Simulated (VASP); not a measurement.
Data:

```
TaC
1.0
    0.00000     2.23000     2.23000
    2.23000     0.00000     2.23000
    2.23000     2.23000     0.00000
Ta C
1 1
Direct
  0.00000   0.00000   0.00000
  0.50000   0.50000   0.50000
```

Calculation: PBE GGA, VASP's PBE PAW potentials (set 64) (plane waves; VASP). Run with 450 eV cut-off, 13×13×13 Γ-centred mesh, first-order Methfessel-Paxton smearing of 0.10 eV, potentials Ta_pv C.

At this cut-off the stress carries a Pulay error, which pulls relaxed volumes low.

### Question
Give the stress tensor in GPa (positive for a compressed cell).

### Answer

```
3.93  0.00  0.00
0.00  3.93  0.00
0.00  0.00  3.93
```
The pressure is its mean diagonal, 3.93 GPa.

The compound is TaC in the rock salt structure. The cell was not relaxed at this level. The run is one of a series of settings (ENCUT = 450 against the base run), some of them coarse on purpose. The electron count is odd and the run is not spin-polarised, which forces a metal.
